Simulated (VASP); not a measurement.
Data:

```
CELL_PARAMETERS angstrom
      2.16515    -3.75014     0.00000
      2.16515     3.75014     0.00000
      0.00000     0.00000     7.40816
ATOMIC_POSITIONS crystal
  Cd 0.00000 0.00000 0.00337
  I  0.33333 0.66667 0.23190
  I  0.66667 0.33333 0.76810
```

The numbers are results of PBE GGA, VASP's PBE PAW potentials (set 64) (plane waves; VASP 6.6.1), not measurements. Numerical set-up: 480 eV cut-off, 6×6×4 Γ-centred mesh, Gaussian smearing of 0.050 eV, potentials Cd I.

Without a dispersion term in the relaxation, distances and binding between the weakly bound layers, chains or molecules are unreliable, and so is what depends on them.

Problem. Which forces act on the atoms, in eV/Å?

Solution. 
```tsv
atom	Fx	Fy	Fz
Cd1	0.000	0.000	-0.118
I2	0.000	0.000	0.065
I3	0.000	0.000	0.053
```

Problem. Give the stress tensor in GPa (positive for a compressed cell).

Solution. 
```
0.13  0.00  0.00
0.00  0.13  0.00
0.00  0.00  0.19
```
The pressure is its mean diagonal, 0.15 GPa.

The compound is CdI2 in the 1T layered structure. This cell was strained or had an atom moved on purpose.
